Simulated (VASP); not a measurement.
Computed with PBE GGA, VASP's PBE PAW potentials (set 64) (plane waves; VASP 6.6.1).

The input files of a VASP run:

INCAR:
```
! general
SYSTEM  = Mg27S27
PREC    = Normal
ENCUT   = 400   ! plane-wave cut-off (eV)
LREAL   = Auto
LASPH   = .TRUE.   ! aspherical one-centre terms
SYMPREC = 1E-4

! electronic loop
EDIFF   = 1E-5
NELM    = 100
NELMIN  = 4
ALGO    = Fast   ! Davidson, then RMM-DIIS

! smearing
ISMEAR  = 0   ! Gaussian
SIGMA   = 0.05   ! width (eV)

! functional
GGA     = PE   ! PBE

! ions
IBRION  = 2
NSW     = 20
ISIF    = 2   ! forces and stress, cell fixed
EDIFFG  = -0.03

! output
LWAVE   = .TRUE.
LCHARG  = .FALSE.
```

KPOINTS:
```
Automatic mesh
0
Gamma
1 1 1
0 0 0
```

POSCAR:
```
Mg27S27
1.0
  0.0000000000   8.5379150274   8.5379150274
  8.5379150274   0.0000000000   8.5379150274
  8.5379150274   8.5379150274   0.0000000000
Mg S
27 27
direct
  0.0000000000   0.0000000000   0.0000000000
  0.0000000000   0.0000000000   0.3333330000
  0.0000000000   0.0000000000   0.6666670000
  0.0000000000   0.3333330000   0.0000000000
  0.0000000000   0.3333330000   0.3333330000
  0.0000000000   0.3333330000   0.6666670000
  0.0000000000   0.6666670000   0.0000000000
  0.0000000000   0.6666670000   0.3333330000
  0.0000000000   0.6666670000   0.6666670000
  0.3333330000   0.0000000000   0.0000000000
  0.3333330000   0.0000000000   0.3333330000
  0.3333330000   0.0000000000   0.6666670000
  0.3333330000   0.3333330000   0.0000000000
  0.3333330000   0.3333330000   0.3333330000
  0.3333330000   0.3333330000   0.6666670000
  0.3333330000   0.6666670000   0.0000000000
  0.3333330000   0.6666670000   0.3333330000
  0.3333330000   0.6666670000   0.6666670000
  0.6666670000   0.0000000000   0.0000000000
  0.6666670000   0.0000000000   0.3333330000
  0.6666670000   0.0000000000   0.6666670000
  0.6666670000   0.3333330000   0.0000000000
  0.6666670000   0.3333330000   0.3333330000
  0.6666670000   0.3333330000   0.6666670000
  0.6666670000   0.6666670000   0.0000000000
  0.6666670000   0.6666670000   0.3333330000
  0.6666670000   0.6666670000   0.6666670000
  0.2500000000   0.2500000000   0.2500000000
  0.2500000000   0.2500000000   0.5833330000
  0.2500000000   0.2500000000   0.9166670000
  0.2500000000   0.5833330000   0.2500000000
  0.2500000000   0.5833330000   0.5833330000
  0.2500000000   0.5833330000   0.9166670000
  0.2500000000   0.9166670000   0.2500000000
  0.2500000000   0.9166670000   0.5833330000
  0.2500000000   0.9166670000   0.9166670000
  0.5833330000   0.2500000000   0.2500000000
  0.5833330000   0.2500000000   0.5833330000
  0.5833330000   0.2500000000   0.9166670000
  0.5833330000   0.5833330000   0.2500000000
  0.5833330000   0.5833330000   0.5833330000
  0.5833330000   0.5833330000   0.9166670000
  0.5833330000   0.9166670000   0.2500000000
  0.5833330000   0.9166670000   0.5833330000
  0.5833330000   0.9166670000   0.9166670000
  0.9166670000   0.2500000000   0.2500000000
  0.9166670000   0.2500000000   0.5833330000
  0.9166670000   0.2500000000   0.9166670000
  0.9166670000   0.5833330000   0.2500000000
  0.9166670000   0.5833330000   0.5833330000
  0.9166670000   0.5833330000   0.9166670000
  0.9166670000   0.9166670000   0.2500000000
  0.9166670000   0.9166670000   0.5833330000
  0.9166670000   0.9166670000   0.9166670000
```

POTCAR, in this order: Mg S (PBE.64 set). Program: vasp_gam.

Output

**OSZICAR**
```
       N       E                     dE             d eps       ncg     rms          rms(c)
DAV:   1     0.137880613974E+04    0.13788E+04   -0.80949E+04   272   0.111E+03
DAV:   2    -0.664135569743E+02   -0.14452E+04   -0.13963E+04   368   0.215E+02
DAV:   3    -0.236471421262E+03   -0.17006E+03   -0.16930E+03   312   0.791E+01
DAV:   4    -0.241261166989E+03   -0.47897E+01   -0.47767E+01   320   0.161E+01
DAV:   5    -0.241374913002E+03   -0.11375E+00   -0.11365E+00   328   0.260E+00    0.209E+01
RMM:   6    -0.226949576567E+03    0.14425E+02   -0.32902E+01   272   0.887E+00    0.149E+01
RMM:   7    -0.226260972019E+03    0.68860E+00   -0.20634E+01   272   0.714E+00    0.121E+01
RMM:   8    -0.227249480267E+03   -0.98851E+00   -0.77871E+00   272   0.454E+00    0.899E+00
RMM:   9    -0.226327044644E+03    0.92244E+00   -0.23027E+00   272   0.253E+00    0.200E+00
RMM:  10    -0.226359270814E+03   -0.32226E-01   -0.66603E-01   272   0.143E+00    0.440E-01
RMM:  11    -0.226361715509E+03   -0.24447E-02   -0.30746E-02   272   0.452E-01    0.311E-01
RMM:  12    -0.226361336005E+03    0.37950E-03   -0.56136E-03   272   0.183E-01    0.297E-01
RMM:  13    -0.226361160265E+03    0.17574E-03   -0.15174E-03   272   0.982E-02    0.105E-01
RMM:  14    -0.226361136273E+03    0.23992E-04   -0.71762E-04   272   0.603E-02    0.217E-02
RMM:  15    -0.226361167209E+03   -0.30936E-04   -0.13032E-04   271   0.277E-02    0.470E-02
RMM:  16    -0.226361168212E+03   -0.10032E-05   -0.34946E-05   191   0.143E-02
   1 F= -.22636117E+03 E0= -.22636117E+03  d E =-.226361E+03
```

### OUTCAR
```
------------------------ aborting loop because EDIFF is reached ----------------------------------------
  FORCE on cell =-STRESS in cart. coord.  units (eV):
  Direction    XX          YY          ZZ          XY          YZ          ZX
  --------------------------------------------------------------------------------------
  Total        4.0407022      4.0407022      4.0407022      0.0000000     -0.0000000      0.0000000
  in kB        5.2009412      5.2009412      5.2009412      0.0000000     -0.0000000      0.0000000
  external PRESSURE =       5.2009412 kB  Pullay stress =       0.0000000 kB
  volume of cell :     1244.76
      direct lattice vectors                 reciprocal lattice vectors
     0.000000000  8.537915027  8.537915027    -0.058562307  0.058562307  0.058562307
     8.537915027  0.000000000  8.537915027     0.058562307 -0.058562307  0.058562307
     8.537915027  8.537915027  0.000000000     0.058562307  0.058562307 -0.058562307
 POSITION                                       TOTAL-FORCE (eV/Angst)
 -----------------------------------------------------------------------------------
      0.00000      0.00000      0.00000        -0.000000     -0.000000     -0.000000
      2.84597      2.84597      0.00000        -0.000000     -0.000000     -0.000000
      5.69195      5.69195      0.00000        -0.000000     -0.000000     -0.000000
      2.84597      0.00000      2.84597        -0.000000     -0.000000     -0.000000
      5.69194      2.84597      2.84597        -0.000000     -0.000000     -0.000000
      8.53792      5.69195      2.84597        -0.000000     -0.000000     -0.000000
      5.69195      0.00000      5.69195        -0.000000     -0.000000     -0.000000
      8.53792      2.84597      5.69195        -0.000000     -0.000000     -0.000000
     11.38389      5.69195      5.69195        -0.000000     -0.000000     -0.000000
      0.00000      2.84597      2.84597        -0.000000     -0.000000     -0.000000
      2.84597      5.69194      2.84597        -0.000000     -0.000000     -0.000000
      5.69195      8.53792      2.84597        -0.000000     -0.000000     -0.000000
      2.84597      2.84597      5.69194        -0.000000     -0.000000     -0.000000
      5.69194      5.69194      5.69194        -0.000000     -0.000000     -0.000000
      8.53792      8.53792      5.69194        -0.000000     -0.000000     -0.000000
      5.69195      2.84597      8.53792        -0.000000     -0.000000     -0.000000
      8.53792      5.69194      8.53792        -0.000000     -0.000000     -0.000000
     11.38389      8.53792      8.53792        -0.000000     -0.000000     -0.000000
      0.00000      5.69195      5.69195        -0.000000     -0.000000     -0.000000
      2.84597      8.53792      5.69195        -0.000000     -0.000000     -0.000000
      5.69195     11.38389      5.69195        -0.000000     -0.000000     -0.000000
      2.84597      5.69195      8.53792        -0.000000     -0.000000     -0.000000
      5.69194      8.53792      8.53792        -0.000000     -0.000000     -0.000000
      8.53792     11.38389      8.53792        -0.000000     -0.000000     -0.000000
      5.69195      5.69195     11.38389        -0.000000     -0.000000     -0.000000
      8.53792      8.53792     11.38389        -0.000000     -0.000000     -0.000000
     11.38389     11.38389     11.38389        -0.000000     -0.000000     -0.000000
      4.26896      4.26896      4.26896         0.000000      0.000000      0.000000
      7.11493      7.11493      4.26896         0.000000      0.000000      0.000000
      9.96090      9.96090      4.26896         0.000000      0.000000      0.000000
      7.11493      4.26896      7.11493         0.000000      0.000000      0.000000
      9.96090      7.11493      7.11493        -0.000000      0.000000      0.000000
     12.80687      9.96090      7.11493         0.000000      0.000000      0.000000
      9.96090      4.26896      9.96090         0.000000      0.000000      0.000000
     12.80687      7.11493      9.96090         0.000000      0.000000      0.000000
     15.65285      9.96090      9.96090         0.000000     -0.000000     -0.000000
      4.26896      7.11493      7.11493         0.000000      0.000000      0.000000
      7.11493      9.96090      7.11493         0.000000      0.000000      0.000000
      9.96090     12.80687      7.11493         0.000000      0.000000      0.000000
      7.11493      7.11493      9.96090         0.000000      0.000000      0.000000
      9.96090      9.96090      9.96090        -0.000000      0.000000      0.000000
     12.80687     12.80687      9.96090         0.000000      0.000000      0.000000
      9.96090      7.11493     12.80687         0.000000      0.000000     -0.000000
     12.80687      9.96090     12.80687         0.000000      0.000000      0.000000
     15.65285     12.80687     12.80687         0.000000      0.000000      0.000000
      4.26896      9.96090      9.96090         0.000000      0.000000      0.000000
      7.11493     12.80687      9.96090         0.000000      0.000000      0.000000
      9.96090     15.65285      9.96090         0.000000      0.000000     -0.000000
      7.11493      9.96090     12.80687         0.000000      0.000000     -0.000000
      9.96090     12.80687     12.80687        -0.000000      0.000000      0.000000
     12.80687     15.65285     12.80687         0.000000     -0.000000     -0.000000
      9.96090      9.96090     15.65285         0.000000     -0.000000      0.000000
     12.80687     12.80687     15.65285         0.000000      0.000000      0.000000
     15.65285     15.65285     15.65285         0.000000     -0.000000     -0.000000
 -----------------------------------------------------------------------------------
    total drift:                               -0.000216     -0.000216     -0.000214
  FREE ENERGIE OF THE ION-ELECTRON SYSTEM (eV)
  ---------------------------------------------------
  free  energy   TOTEN  =      -226.3611682120 eV

  energy  without entropy=     -226.3611682120  energy(sigma->0) =     -226.36116821

 reached required accuracy - stopping structural energy minimisation
```
(Selected blocks of OUTCAR.)

The supercell is sampled at Γ alone, which is coarse: total energies, pressure and levels can be off, energies of defects by several tenths of an eV.

The cell is a supercell, built from a database entry that may be metastable or hypothetical.
